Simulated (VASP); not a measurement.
Consider the following.

```
CELL_PARAMETERS angstrom
      3.50357     0.00000     0.00000
      0.00000     3.50357     0.00000
      0.00000     0.00000     3.50357
ATOMIC_POSITIONS crystal
  Si 0.00000 0.00000 0.00000
  Ni 0.00000 0.50000 0.50000
  Ni 0.50000 0.00000 0.50000
  Ni 0.50000 0.50000 0.00000
```

Method: PBE GGA, VASP's PBE PAW potentials (set 64) (plane waves; VASP). Numerical set-up: 480 eV cut-off, 12×12×12 Γ-centred mesh, first-order Methfessel-Paxton smearing of 0.10 eV, potentials Si Ni.

Stress in GPa, positive for a compressed cell; the cube axes lie along x, y and z, and the ions stay on their sites.

| strain | σxx | σyy | σzz |
|---|---|---|---|
| none | 0.47 | 0.47 | 0.47 |
| εzz = +0.5 % | -0.33 | -0.33 | -1.06 |
| εzz = -0.5 % | 1.31 | 1.31 | 2.05 |
| εzz = +1.0 % | -1.12 | -1.12 | -2.57 |
| εzz = -1.0 % | 2.19 | 2.19 | 3.68 |
| εzz = +1.5 % | -1.86 | -1.86 | -4.03 |
| εzz = -1.5 % | 3.10 | 3.10 | 5.34 |
| εzz = +2.0 % | -2.57 | -2.57 | -5.46 |
| εzz = -2.0 % | 4.04 | 4.04 | 7.06 |

Fit C11 and C12 to these rows, and predict the stress for εzz = -3.0 %.

Least squares on Δσ_i = −C11 ε_i − C12 (ε_j + ε_k) over all components shown gives C11 = 313 GPa and C12 = 165 GPa, and so σxx, σyy, σzz = 5.43, 5.43, 9.85 GPa. The run gave 6.02, 6.02, 10.63 GPa; the difference holds the non-linear terms and numerical noise.

Left out are shears, moved atoms, failed runs and, from the fit, strains over 2.5 %.

The compound is Ni3Si in the L1_2 structure. The run is not spin-polarised, so no magnetic state was tried.
